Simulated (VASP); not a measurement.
A convergence study with VASP on C (graphite): one setting is varied, all else stays as given below, so the limit is that of these other settings.

```xyz
4
Lattice="1.2300 -2.1304 0.0000 1.2300 2.1304 0.0000 0.0000 0.0000 6.7100" Properties=species:S:1:pos:R:3 pbc="T T T"
C      0.0000     0.0000     1.6775
C      0.0000     0.0000     5.0325
C      1.2300     0.7101     1.6775
C      1.2300    -0.7101     5.0325
```

Computed with PBE GGA, VASP's PBE PAW potentials (set 64) (plane waves; VASP 6.6.1). The tightest run used: 700 eV cut-off, 24×24×8 Γ-centred mesh, tetrahedra with Blöchl corrections, potentials C.

### Question
The settings run are 4×4×1 mesh; 5×5×2 mesh; 7×7×2 mesh; 8×8×2 mesh; 9×9×3 mesh; 10×10×3 mesh; 11×11×3 mesh; 12×12×4 mesh; 13×13×4 mesh; 14×14×4 mesh; 15×15×5 mesh; 16×16×5 mesh; 17×17×5 mesh; 18×18×6 mesh; 19×19×6 mesh; 20×20×6 mesh; 21×21×7 mesh; 22×22×7 mesh; 23×23×7 mesh; 24×24×8 mesh. From which on does the energy per atom stay within 0.005 eV/atom of the tightest run?

### Answer
From 8×8×2 mesh on: it is off by 0.0006 there and by no more than 0.005 in any finer run, while 7×7×2 mesh is off by 0.0053.
| setting | E (eV/atom) | pressure (GPa) | irreducible k-points | difference judged (eV/atom) |
|---|---|---|---|---|
| 4×4×1 mesh | -9.2090 | 3.32 | 4 | 0.0086 |
| 5×5×2 mesh | -9.2084 | 3.06 | 10 | 0.0092 |
| 7×7×2 mesh | -9.2229 | 2.91 | 16 | 0.0053 |
| 8×8×2 mesh | -9.2182 | 2.95 | 20 | 0.0006 |
| 9×9×3 mesh | -9.2129 | 3.01 | 24 | 0.0047 |
| 10×10×3 mesh | -9.2192 | 2.96 | 28 | 0.0016 |
| 11×11×3 mesh | -9.2184 | 2.95 | 32 | 0.0008 |
| 12×12×4 mesh | -9.2157 | 2.99 | 57 | 0.0019 |
| 13×13×4 mesh | -9.2182 | 2.97 | 63 | 0.0006 |
| 14×14×4 mesh | -9.2181 | 2.96 | 72 | 0.0005 |
| 15×15×5 mesh | -9.2169 | 2.97 | 81 | 0.0007 |
| 16×16×5 mesh | -9.2179 | 2.97 | 90 | 0.0003 |
| 17×17×5 mesh | -9.2180 | 2.96 | 99 | 0.0004 |
| 18×18×6 mesh | -9.2173 | 2.97 | 148 | 0.0003 |
| 19×19×6 mesh | -9.2178 | 2.97 | 160 | 0.0002 |
| 20×20×6 mesh | -9.2179 | 2.96 | 176 | 0.0003 |
| 21×21×7 mesh | -9.2175 | 2.97 | 192 | 0.0001 |
| 22×22×7 mesh | -9.2177 | 2.97 | 208 | 0.0001 |
| 23×23×7 mesh | -9.2179 | 2.96 | 224 | 0.0003 |
| 24×24×8 mesh | -9.2176 | 2.97 | 305 | 0.0000 |

The compound is C in the graphite structure. The cell was not relaxed at this level.
